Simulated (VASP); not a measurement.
Method: PBE GGA, VASP's PBE PAW potentials (set 64) (plane waves; VASP).

VASP input:

File KPOINTS:
```
kpoints
0
G
  10 10 10
```

File POSCAR:
```
NiSi2
1.0
  0.0000000000   2.7255743733   2.7255743733
  2.7255743733   0.0000000000   2.7255743733
  2.7255743733   2.7255743733   0.0000000000
Si Ni
2 1
Cart
  1.3627871867   1.3627871867   1.5127871864
  4.0883615600   4.0883615600   4.0883615600
  0.0000000000   0.0000000000   0.0000000000
```

INCAR:
```
SYSTEM = NiSi2
PREC = Accurate; ENCUT = 480; LREAL = F
LASPH = T
EDIFF = 1E-7; NELM = 100; ALGO = Normal
LMAXMIX = 4
ISMEAR = 1; SIGMA = 0.1
GGA = PE
ISIF = 2
LWAVE = F; LCHARG = F
```

POTCAR, in this order: Si Ni (PBE.64 set). Program: vasp_std.

Question: Predict the energy per atom (σ→0), largest force, band gap (on the k-mesh).

Answer: 
```yaml
energy per atom (σ→0): -555.9 kJ/mol of atoms
band gap (on the k-mesh): none (metal, semimetal or under 0.01 eV)
largest_force: 1.145 eV/Å
```

OSZICAR:
```
...
DAV:   9    -0.172853778553E+02    0.42452E-01   -0.29362E-01  5536   0.110E+01    0.637E-01
DAV:  10    -0.172835732846E+02    0.18046E-02   -0.10901E-02  6229   0.214E+00    0.296E-01
DAV:  11    -0.172836641911E+02   -0.90906E-04   -0.11755E-03  5870   0.346E-01    0.433E-02
DAV:  12    -0.172836998038E+02   -0.35613E-04   -0.53305E-05  5796   0.123E-01    0.249E-02
DAV:  13    -0.172837023682E+02   -0.25644E-05   -0.28036E-05  5316   0.109E-01    0.873E-03
DAV:  14    -0.172837026483E+02   -0.28015E-06   -0.20070E-06  5664   0.118E-02    0.399E-03
DAV:  15    -0.172837027023E+02   -0.53950E-07   -0.57925E-07  5599   0.177E-02
   1 F= -.17283703E+02 E0= -.17283482E+02  d E =-.663328E-03
```

The compound is NiSi2 in the fluorite structure. This cell was strained or had an atom moved on purpose. The run is not spin-polarised, so no magnetic state was tried.
